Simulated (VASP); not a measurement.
These are PBE GGA, VASP's PBE PAW potentials (set 64) (plane waves; VASP 6.6.1) values and carry that method's errors.

The input files of a VASP run:

POSCAR:
```
ZnS
1
    1.9224926601    -3.4297505688     0.0000000000
    1.9224926601     3.4297505688     0.0000000000
    0.0000000000     0.0000000000     6.4881217395
Zn S
2 2
Direct
  0.6666670000   0.3333330000   0.5001177716
  0.3333330000   0.6666670000   0.0001177716
  0.6666670000   0.3333330000   0.8748822284
  0.3333330000   0.6666670000   0.3748822284
```

**INCAR**
```
! general
SYSTEM  = ZnS
PREC    = Accurate
ENCUT   = 480
LREAL   = .FALSE.
LASPH   = .TRUE.

! electronic loop
EDIFF   = 1E-7
NELM    = 100
ALGO    = Normal
LMAXMIX = 4

! smearing
ISMEAR  = 0
SIGMA   = 0.05

! functional
GGA     = PE

! ions
ISIF    = 2

! output
LWAVE   = .FALSE.
LCHARG  = .FALSE.
```

KPOINTS:
```
Automatic mesh
0
Gamma
6 6 4
0 0 0
```

POTCAR, in this order: Zn S (PBE.64 set). Program: vasp_std.

Question: What does the run give for the energy per atom (σ→0), pressure, band gap (on the k-mesh)?

Answer: 
| Item | Value |
|---|---|
| energy per atom (σ→0) | -3406 meV/atom |
| band gap (on the k-mesh) | 1.74 eV |
| pressure | -3.38 GPa |

File OSZICAR:
```
...
DAV:  10    -0.136246731527E+02   -0.26550E-03   -0.21933E-03  2046   0.420E-01    0.153E-01
DAV:  11    -0.136248619300E+02   -0.18878E-03   -0.13665E-04  1992   0.797E-02    0.591E-02
DAV:  12    -0.136249442498E+02   -0.82320E-04   -0.10157E-04  1920   0.659E-02    0.175E-02
DAV:  13    -0.136249444798E+02   -0.23008E-06   -0.36569E-06  2076   0.135E-02    0.773E-03
DAV:  14    -0.136249456613E+02   -0.11815E-05   -0.37507E-06  2056   0.205E-02    0.408E-03
DAV:  15    -0.136249454683E+02    0.19301E-06   -0.70264E-07  2246   0.151E-02    0.172E-03
DAV:  16    -0.136249454860E+02   -0.17740E-07   -0.57606E-08  1170   0.252E-03
   1 F= -.13624945E+02 E0= -.13624945E+02  d E =-.443222E-15
```

The compound is ZnS in the wurtzite structure, the high-temperature form. This cell was strained or had an atom moved on purpose.
